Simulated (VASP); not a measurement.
# SnAs: accuracy against cost in the SCF solver and plane-wave cutoff

Aim: find what the SCF solver and plane-wave cutoff change for SnAs, and what they cost. The series runs use PBEsol. The SCF solver tried: ALGO = Normal; ALGO = Fast; ALGO = VeryFast; ALGO = All; ALGO = Damped; AMIX = 0.1, BMIX = 0.01; AMIX = 0.8; IMIX = 1, AMIX = 0.2. The plane-wave cutoff tried: ENCUT = 140; ENCUT = 180; ENCUT = 220; ENCUT = 240; ENCUT = 280; ENCUT = 310; ENCUT = 390; ENCUT = 480. The start is a computed cell from the Materials Project.

Main program and level: VASP 6.6.1; PBEsol; plane waves and PAW (Sn_d, As).

### 1. Starting point

The structure is cubic, space group Fm-3m (No. 225). The conventional cell has a = 5.754 Å, b = 5.754 Å, c = 5.754 Å, α = 90.00°, β = 90.00°, γ = 90.00°. Nearest to Sn lie 6 As at 2.88 Å. Nearest to As lie 6 Sn at 2.88 Å. Farther neighbours are not listed.

### 2. SCF solver: ALGO = Normal

All solvers should reach one answer; they differ in cycles and robustness. PBEsol restores the gradient expansion of exchange and is tuned for the cells of solids.

INCAR reads:

```
SYSTEM = SnAs
PREC = Accurate
ENCUT = 400
EDIFF = 1E-06
NELM = 100
ISMEAR = -1
SIGMA = 0.05
LREAL = .FALSE.
ALGO = Normal
GGA = PS
NBANDS = 15
LORBIT = 11
LWAVE = .FALSE.
LCHARG = .FALSE.
KPAR = 2
ISIF = 2
```

POSCAR reads:

```
SnAs
1.0
    0.0000000000      2.8768709376      2.8768709376
    2.8768709376      0.0000000000      2.8768709376
    2.8768709376      2.8768709376      0.0000000000
Sn As
1 1
Direct
    0.5000000000      0.5000000000      0.5000000000
    0.0000000000      0.0000000000      0.0000000000
```

KPOINTS reads:

```
Automatic mesh
0
Gamma
7 7 7
0 0 0
```

PAW data sets: Sn_d and As (PBE family, release 64).

Command:

```bash
$ mpirun -np 2 vasp_std
```

Output:

```text
[banner, memory and clock lines left out]
running    2 mpi-ranks, on    1 nodes
 distrk:  each k-point on    1 cores,    2 groups
 distr:  one band on    1 cores,    1 groups

 POSCAR found type information on POSCAR SnAs
 POSCAR found :  2 types and       2 ions
|                                                                             |
|               ----> ADVICE to this user running VASP <----                  |
|                                                                             |
|     You enforced a specific xc type in the INCAR file but a different       |
|     [... a line on the potential file left out ...]
|     I HOPE YOU KNOW WHAT YOU ARE DOING!                                     |
|                                                                             |

 LDA part: xc-table for (Slater+PW92), standard interpolation
 POSCAR, INCAR and KPOINTS ok, starting setup
 FFT: planning ... GRIDC
 FFT: planning ... GRID_SOFT
 FFT: planning ... GRID
 WAVECAR not read
 entering main loop
       N       E                     dE             d eps       ncg     rms          rms(c)
DAV:   1     0.980185907611E+02    0.98019E+02   -0.83633E+03   607   0.137E+03
DAV:   2    -0.212825835598E+01   -0.10015E+03   -0.97952E+02   649   0.325E+02
DAV:   3    -0.944849088778E+01   -0.73202E+01   -0.72892E+01   754   0.786E+01
DAV:   4    -0.960609294162E+01   -0.15760E+00   -0.15755E+00   677   0.126E+01
DAV:   5    -0.961056645658E+01   -0.44735E-02   -0.44735E-02   857   0.211E+00    0.266E+00
DAV:   6    -0.951024552462E+01    0.10032E+00   -0.18852E-01   891   0.475E+00    0.156E+00
DAV:   7    -0.950220558284E+01    0.80399E-02   -0.43231E-02   826   0.171E+00    0.517E-01
DAV:   8    -0.950126885870E+01    0.93672E-03   -0.36332E-03   726   0.675E-01    0.639E-02
DAV:   9    -0.950126737340E+01    0.14853E-05   -0.29570E-04   806   0.194E-01    0.551E-02
DAV:  10    -0.950126790633E+01   -0.53293E-06   -0.24856E-05   721   0.348E-02    0.309E-02
DAV:  11    -0.950126612869E+01    0.17776E-05   -0.84142E-06   914   0.305E-02    0.368E-03
DAV:  12    -0.950126583899E+01    0.28971E-06   -0.73164E-07   412   0.777E-03
   1 F= -.95012658E+01 E0= -.94974086E+01  d E =-.771448E-02
```

Wall time 7 s (2 MPI ranks of AMD EPYC 7R43, shared host); peak memory 0.25 GiB.

Lines that name or quote the potential files are left out of all logs, and their timing lines are given in words.

From OUTCAR (step 2):

```text
ion  position               nearest neighbor table
   1  0.500  0.500  0.500-   2 2.88   2 2.88   2 2.88   2 2.88   2 2.88   2 2.88
   2  0.000  0.000  0.000-   1 2.88   1 2.88   1 2.88   1 2.88   1 2.88   1 2.88

  LATTYP: Found a face centered cubic cell.
 ALAT       =     5.7537418752

 Subroutine GETGRP returns: Found 48 space group operations
 (whereof 48 operations were pure point group operations)

The static configuration has the point symmetry O_h .

 Found     20 irreducible k-points:

   k-points           NKPTS =     20   k-points in BZ     NKDIM =     20   number of bands    NBANDS=     15

   dimension x,y,z NGX =    28 NGY =   28 NGZ =   28
   dimension x,y,z NGXF=    56 NGYF=   56 NGZF=   56

   ENCUT  =  400.0 eV  29.40 Ry    5.42 a.u.   6.63  6.63  6.63*2*pi/ulx,y,z

   NELECT =      19.0000    total number of electrons

 k-points in reciprocal lattice and weights: Automatic mesh
   0.00000000  0.00000000  0.00000000       0.003
   0.14285714  0.00000000  0.00000000       0.023
   0.28571429  0.00000000  0.00000000       0.023
   0.42857143  0.00000000  0.00000000       0.023
   0.14285714  0.14285714  0.00000000       0.017
   0.28571429  0.14285714  0.00000000       0.070
   0.42857143  0.14285714  0.00000000       0.070
  -0.42857143  0.14285714  0.00000000       0.070
  -0.28571429  0.14285714  0.00000000       0.070
[...]
-0.42857143  0.42857143  0.14285714       0.070
  -0.28571429  0.42857143  0.14285714       0.070

 average (electrostatic) potential at core
       1-100.1268       2 -47.6680

 E-fermi :   6.6997

 k-point     1 :       0.0000    0.0000    0.0000
  band No.  band energies     occupation
    ...
      6      -6.3390      2.00000
      7       3.9392      2.00000
      8       5.6623      2.00000
      9       5.6623      2.00000
     10       5.6623      2.00000
     11      12.1232      0.00000
     12      12.1232      0.00000
     13      12.1232      0.00000
     14      12.7282      0.00000
     15      12.7282      0.00000

 k-point     2 :       0.1429    0.0000    0.0000
  band No.  band energies     occupation
    ...
      6      -6.0998      2.00000
      7       2.4410      2.00000
      8       5.6919      2.00000
      9       5.6919      2.00000
     10       6.6873      1.12356
     11      10.9193      0.00000
     12      10.9193      0.00000
     13      11.0051      0.00000
     14      12.7313      0.00000
     15      13.2779      0.00000

 k-point     3 :       0.2857    0.0000    0.0000
  band No.  band energies     occupation
    ...
      5     -14.6873      2.00000
      6      -5.4150      2.00000
      7       0.3237      2.00000
      8       5.8303      2.00000
      9       5.8303      2.00000
     10       7.4004      0.00000
     11       9.3169      0.00000
     12       9.3169      0.00000
     13       9.7993      0.00000
     14      13.5787      0.00000
    ...

  Total       -0.3890065     -0.3890065     -0.3890065      0.0000000      0.0000000     -0.0000000
  in kB      -13.0880927    -13.0880927    -13.0880927      0.0000000      0.0000000     -0.0000000
  external PRESSURE =     -13.0880927 kB  Pullay stress =       0.0000000 kB

  energy-cutoff  :      400.00
  volume of cell :       47.62
      direct lattice vectors                 reciprocal lattice vectors
     0.000000000  2.876870938  2.876870938    -0.173799941  0.173799941  0.173799941
     2.876870938  0.000000000  2.876870938     0.173799941 -0.173799941  0.173799941
     2.876870938  2.876870938  0.000000000     0.173799941  0.173799941 -0.173799941

 POSITION                                       TOTAL-FORCE (eV/Angst)
 -----------------------------------------------------------------------------------
      2.87687      2.87687      2.87687        -0.000000      0.000000      0.000000
      0.00000      0.00000      0.00000         0.000000     -0.000000     -0.000000
 -----------------------------------------------------------------------------------
    total drift:                                0.000000      0.000000      0.000000

  FREE ENERGIE OF THE ION-ELECTRON SYSTEM (eV)
  ---------------------------------------------------
  free  energy   TOTEN  =        -9.5012658390 eV

  energy  without entropy=       -9.4935513626  energy(sigma->0) =       -9.49740860

 total charge
# of ion       s       p       d       tot
------------------------------------------
    1        1.227   0.933  10.011  12.171
    2        1.268   1.431   0.032   2.731
--------------------------------------------------
tot          2.494   2.364  10.043  14.901

[... 3 further parts left out ...]
```

This run has no spin polarisation. Its electron count is odd, so without a moment it is a metal by construction. The k-mesh is coarse for a metal. The PAW data sets were made with PBE, which is usual practice but a small mismatch for other functionals.

This step gave:

* SCF cycles: 12
* electrons: 19
* bands: 15
* irreducible k-points: 20
* symmetry operations: 48
* free energy (TOTEN): -9.501 eV
* energy at zero smearing: -9.497 eV
* Fermi energy: 6.700 eV
* pressure: -1.309 GPa
* metallic: yes

The series starts at -4.7487 eV an atom and -1.31 GPa, after 12 cycles in 7 s.

### 3. SCF solver: ALGO = Fast

Edit INCAR of step 2 so:

```diff
@@ -8,3 +8,3 @@
 LREAL = .FALSE.
-ALGO = Normal
+ALGO = Fast
 GGA = PS
```

POSCAR is that of step 2.

KPOINTS is that of step 2.

Command:

```bash
$ mpirun -np 2 vasp_std
```

Output:

```text
[banner, memory and clock lines left out]
running    2 mpi-ranks, on    1 nodes
[...]
[... a notice as in an earlier step ...]

 LDA part: xc-table for (Slater+PW92), standard interpolation
 POSCAR, INCAR and KPOINTS ok, starting setup
[...]
entering main loop
       N       E                     dE             d eps       ncg     rms          rms(c)
[... 5 cycles as in an earlier step ...]
RMM:   6    -0.951059563406E+01    0.99971E-01   -0.11246E-01   737   0.318E+00    0.152E+00
RMM:   7    -0.950255840112E+01    0.80372E-02   -0.36004E-02   688   0.128E+00    0.549E-01
RMM:   8    -0.950130600582E+01    0.12524E-02   -0.41502E-03   752   0.847E-01    0.675E-02
RMM:   9    -0.950123972067E+01    0.66285E-04   -0.11793E-03   812   0.368E-01    0.470E-02
RMM:  10    -0.950125794915E+01   -0.18228E-04   -0.40122E-04   892   0.225E-01    0.221E-02
RMM:  11    -0.950126443334E+01   -0.64842E-05   -0.67710E-05   927   0.752E-02    0.103E-02
RMM:  12    -0.950126594412E+01   -0.15108E-05   -0.84731E-06   762   0.277E-02    0.529E-03
RMM:  13    -0.950126538944E+01    0.55468E-06   -0.20605E-06   492   0.174E-02
   1 F= -.95012654E+01 E0= -.94974078E+01  d E =-.771519E-02
```

Run time: 9 s. Hardware: 2 MPI ranks; peak memory 0.24 GiB.

Parts of OUTCAR (step 3):

```text
  Total       -0.3822967     -0.3822967     -0.3822967      0.0000000      0.0000000     -0.0000000
  in kB      -12.8623407    -12.8623407    -12.8623407      0.0000000      0.0000000     -0.0000000
  external PRESSURE =     -12.8623407 kB  Pullay stress =       0.0000000 kB

 POSITION                                       TOTAL-FORCE (eV/Angst)
 -----------------------------------------------------------------------------------
      2.87687      2.87687      2.87687         0.000000     -0.000000     -0.000000
      0.00000      0.00000      0.00000        -0.000000      0.000000      0.000000
 -----------------------------------------------------------------------------------
    total drift:                                0.000000      0.000000      0.000000

  FREE ENERGIE OF THE ION-ELECTRON SYSTEM (eV)
  ---------------------------------------------------
  free  energy   TOTEN  =        -9.5012653894 eV

  energy  without entropy=       -9.4935501946  energy(sigma->0) =       -9.49740779

[... 2 parts as in an earlier step ...]

[... 1 further part left out ...]
[key lines of the parts left out:]
E-fermi :   6.6998
```

Against the first of the series the energy stays within 0.01 meV an atom; the pressure moves by +0.02 GPa, after 13 cycles in 9 s.

### 4. SCF solver: ALGO = VeryFast

Edit INCAR of step 3 so:

```diff
@@ -8,3 +8,3 @@
 LREAL = .FALSE.
-ALGO = Fast
+ALGO = VeryFast
 GGA = PS
```

POSCAR is that of step 3.

KPOINTS is that of step 3.

Command:

```bash
$ mpirun -np 2 vasp_std
```

Output:

```text
[... set-up lines as in an earlier step ...]
 entering main loop
       N       E                     dE             d eps       ncg     rms          rms(c)
RMM:   1     0.203807347265E+02    0.20381E+02   -0.70127E+03   300   0.121E+03
RMM:   2    -0.251684847930E+02   -0.45549E+02   -0.16436E+03   300   0.259E+02
RMM:   3    -0.888700384178E+01    0.16281E+02   -0.25594E+02   300   0.127E+02
RMM:   4    -0.128184541629E+02   -0.39315E+01   -0.10405E+02   300   0.654E+01
[...]
RMM:  18    -0.950126412786E+01   -0.12165E-04   -0.12590E-04   926   0.981E-02    0.770E-03
RMM:  19    -0.950126558145E+01   -0.14536E-05   -0.21124E-05   857   0.604E-02    0.153E-03
RMM:  20    -0.950126588519E+01   -0.30374E-06   -0.64793E-06   701   0.250E-02
   1 F= -.95012659E+01 E0= -.94974084E+01  d E =-.771493E-02
```

Wall time 11 s (2 MPI ranks); peak memory 0.23 GiB.

OUTCAR, selected parts (step 4):

```text
  Total       -0.3939173     -0.3939173     -0.3939173      0.0000000     -0.0000000      0.0000000
  in kB      -13.2533155    -13.2533155    -13.2533155      0.0000000     -0.0000000      0.0000000
  external PRESSURE =     -13.2533155 kB  Pullay stress =       0.0000000 kB

 POSITION                                       TOTAL-FORCE (eV/Angst)
 -----------------------------------------------------------------------------------
      2.87687      2.87687      2.87687         0.000000      0.000000      0.000000
      0.00000      0.00000      0.00000        -0.000000     -0.000000     -0.000000
 -----------------------------------------------------------------------------------
    total drift:                                0.000000      0.000000      0.000000

  FREE ENERGIE OF THE ION-ELECTRON SYSTEM (eV)
  ---------------------------------------------------
  free  energy   TOTEN  =        -9.5012658852 eV

  energy  without entropy=       -9.4935509514  energy(sigma->0) =       -9.49740842

[... 2 parts as in an earlier step ...]

[... 1 further part left out ...]
[key lines of the parts left out:]
E-fermi :   6.6998
```

Against the first of the series the energy stays within 0.01 meV an atom; the pressure moves by -0.02 GPa, after 20 cycles in 11 s.

### 5. SCF solver: ALGO = All

Edit INCAR of step 4 so:

```diff
@@ -8,3 +8,3 @@
 LREAL = .FALSE.
-ALGO = VeryFast
+ALGO = All
 GGA = PS
```

POSCAR is that of step 4.

KPOINTS is that of step 4.

Command:

```bash
$ mpirun -np 2 vasp_std
```

Output:

```text
[... set-up lines as in an earlier step ...]
 entering main loop
       N       E                     dE             d eps       ncg     rms           ort
DAV:   1     0.980185907611E+02    0.98019E+02   -0.84460E+03   300   0.156E+03
DAV:   2    -0.212825835598E+01   -0.10015E+03   -0.97952E+02   300   0.325E+02
DAV:   3    -0.944849088778E+01   -0.73202E+01   -0.72892E+01   300   0.786E+01
DAV:   4    -0.960609294162E+01   -0.15760E+00   -0.15755E+00   300   0.126E+01
DAV:   5    -0.961056645658E+01   -0.44735E-02   -0.44735E-02   300   0.211E+00
SDA:   6    -0.936103220274E+01    0.24953E+00   -0.44735E-02   300   0.588E+00   0.000E+00
 gam= 0.000 g(H,U,f)=  0.367E+00 0.211E+00 0.104E-01 ort(H,U,f) = 0.000E+00 0.000E+00 0.000E+00
 gam= 0.000 trial= 0.400  step=  0.3405 mean=  0.4000
CGA:   7    -0.946115800696E+01   -0.10013E+00   -0.10017E+00   300   0.146E+00   0.235E-03
 gam= 0.248 g(H,U,f)=  0.102E+00 0.416E-01 0.215E-02 ort(H,U,f) =-0.979E-01 0.934E-01 0.473E-02
 gam= 0.248 trial= 0.394  step=  0.4678 mean=  0.3941
[...]
gam= 0.098 trial= 0.439  step=  0.6267 mean=  0.4389
CGA:  12    -0.950124955940E+01   -0.33447E-04   -0.32888E-04   300   0.382E-04   0.594E-05
 gam= 0.369 g(H,U,f)=  0.352E-04 0.300E-05 0.572E-07 ort(H,U,f) = 0.327E-06 0.559E-05 0.203E-07
 gam= 0.369 trial= 0.458  step=  0.5338 mean=  0.4576
CGA:  13    -0.950126023183E+01   -0.10672E-04   -0.10785E-04   300   0.110E-04  -0.296E-05
 gam= 0.288 g(H,U,f)=  0.102E-04 0.765E-06 0.918E-07 ort(H,U,f) =-0.351E-05 0.478E-06 0.766E-07
 gam= 0.288 trial= 0.465  step=  0.7444 mean=  0.4653
CGA:  14    -0.950126416351E+01   -0.39317E-05   -0.37838E-05   300   0.348E-05   0.107E-05
 gam= 0.316 g(H,U,f)=  0.342E-05 0.529E-07 0.619E-08 ort(H,U,f) = 0.896E-06 0.143E-06 0.295E-07
 gam= 0.316 trial= 0.493  step=  0.5785 mean=  0.4932
CGA:  15    -0.950126528821E+01   -0.11247E-05   -0.11035E-05   300   0.107E-05   0.501E-06
 gam= 0.307 g(H,U,f)=  0.106E-05 0.426E-08 0.617E-10 ort(H,U,f) = 0.530E-06-0.283E-07-0.155E-08
 gam= 0.307 trial= 0.502  step=  0.8155 mean=  0.5017
SDA:  16    -0.950126571897E+01   -0.43076E-06   -0.49845E-06   300   0.806E-06  -0.426E-06
 gam= 0.000 g(H,U,f)=  0.767E-06 0.395E-07 0.312E-10 ort(H,U,f) =-0.424E-06-0.184E-08 0.175E-10
 gam= 0.000 trial= 0.533  step=  0.2627 mean=  0.5331
 final diagonalization occupied
   1 F= -.95012657E+01 E0= -.94974085E+01  d E =-.771438E-02
```

The job ended after 9.4 s (2 MPI ranks; peak memory 0.24 GiB).

OUTCAR, selected parts (step 5):

```text
  Total       -0.3795202     -0.3795202     -0.3795202      0.0000000      0.0000000     -0.0000000
  in kB      -12.7689237    -12.7689237    -12.7689237      0.0000000      0.0000000     -0.0000000
  external PRESSURE =     -12.7689237 kB  Pullay stress =       0.0000000 kB

 POSITION                                       TOTAL-FORCE (eV/Angst)
 -----------------------------------------------------------------------------------
      2.87687      2.87687      2.87687         0.000000     -0.000000     -0.000000
      0.00000      0.00000      0.00000         0.000000      0.000000      0.000000
 -----------------------------------------------------------------------------------
    total drift:                                0.000000      0.000000      0.000000

  FREE ENERGIE OF THE ION-ELECTRON SYSTEM (eV)
  ---------------------------------------------------
  free  energy   TOTEN  =        -9.5012657190 eV

  energy  without entropy=       -9.4935513376  energy(sigma->0) =       -9.49740853

[... 2 parts as in an earlier step ...]

[... 1 further part left out ...]
[key lines of the parts left out:]
E-fermi :   6.6997
```

Against the first of the series the energy stays within 0.01 meV an atom; the pressure moves by +0.03 GPa, after 16 cycles in 9.4 s.

### 6. SCF solver: ALGO = Damped

Edit INCAR of step 5 so:

```diff
@@ -8,3 +8,3 @@
 LREAL = .FALSE.
-ALGO = All
+ALGO = Damped
 GGA = PS
```

POSCAR is that of step 5.

KPOINTS is that of step 5.

Command:

```bash
$ mpirun -np 2 vasp_std
```

Output:

```text
[... set-up lines as in an earlier step ...]
 entering main loop
       N       E                     dE             d eps       ncg     rms           ort
DAV:   1     0.158141072858E+03    0.15814E+03   -0.78517E+03   300   0.156E+03
DAV:   2     0.366957435461E+02   -0.12145E+03   -0.11780E+03   300   0.380E+02
DAV:   3    -0.794381702199E-01   -0.36775E+02   -0.36245E+02   300   0.169E+02
DAV:   4    -0.721606049730E+01   -0.71366E+01   -0.70272E+01   300   0.850E+01
[...]
DMP:  18    -0.950126387283E+01   -0.30829E-05   -0.19880E-05   300   0.459E-05   0.990E-06
DMP:  19    -0.950126508321E+01   -0.12104E-05   -0.86301E-06   300   0.215E-05   0.251E-07
DMP:  20    -0.950126554677E+01   -0.46356E-06   -0.42590E-06   300   0.930E-06   0.352E-06
 final diagonalization occupied
   1 F= -.95012655E+01 E0= -.94974094E+01  d E =-.771234E-02
```

Elapsed: 9 s, on 2 MPI ranks; peak memory 0.24 GiB; 16 s of CPU time.

From OUTCAR (step 6):

```text
  Total       -0.3851069     -0.3851069     -0.3851069      0.0000000      0.0000000     -0.0000000
  in kB      -12.9568882    -12.9568882    -12.9568882      0.0000000      0.0000000     -0.0000000
  external PRESSURE =     -12.9568882 kB  Pullay stress =       0.0000000 kB

  FREE ENERGIE OF THE ION-ELECTRON SYSTEM (eV)
  ---------------------------------------------------
  free  energy   TOTEN  =        -9.5012655468 eV

  energy  without entropy=       -9.4935532081  energy(sigma->0) =       -9.49740938

[... 3 parts as in an earlier step ...]

[... 1 further part left out ...]
[key lines of the parts left out:]
E-fermi :   6.6996
```

Against the first of the series the energy stays within 0.01 meV an atom; the pressure moves by +0.01 GPa, after 20 cycles in 9 s.

[end of part 1 of 3]

[Lines on the potential files, build, host, timing and source positions are cut from VASP's logs without a mark.]

[Logs are printed without paths, hosts, clocks, repeated set-up lines and the standing remarks that a program may print on its own settings, such as how far it seeks lower states.]

[Hosts, paths, dates, database ids (printed as entryN), source tags and the programs' standing remarks are cut or masked in the printed files.]

[A measured line is paired with the nearest computed mode of its activity, which favours agreement.]

[In band tables of VASP the shares of atoms and orbitals are scaled to a sum of 1 inside the atoms' spheres.]
